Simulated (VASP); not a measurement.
Consider the following.

```xyz
12
Lattice="4.2175 0.0000 0.0000 0.0000 4.2175 0.0000 0.0000 0.0000 33.0060" Properties=species:S:1:pos:R:3 pbc="T T T"
Ca     0.0000     2.1088     9.1374
Ca     2.1088     0.0000    11.9935
Ca     0.0000     2.1088    15.0204
Ca     2.1088     0.0000    17.9856
Ca     0.0000     2.1088    21.0125
Ca     2.1088     0.0000    23.8687
Se     0.0000     2.1088    12.0422
Se     2.1088     0.0000     8.9867
Se     0.0000     2.1088    18.0065
Se     2.1088     0.0000    14.9995
Se     0.0000     2.1088    24.0193
Se     2.1088     0.0000    20.9639
```

All values below come from PBE GGA, VASP's PBE PAW potentials (set 64) (plane waves; VASP). Settings: PREC = Normal, 400 eV cut-off, 5×5×1 Γ-centred mesh, Gaussian smearing of 0.050 eV, potentials Ca_sv Se.

### Question
What does the run give for the energy per atom (σ→0), band gap (on the k-mesh) with the smallest direct gap where there is one?

### Answer

The band gap (on the k-mesh) comes out as 2.17 eV and the smallest direct gap (on the k-mesh) is 2.17 eV. The energy per atom (σ→0) is -4.675 eV/atom.

The cell is a thin slab with vacuum, built from CaSe (rock salt): (100) face.
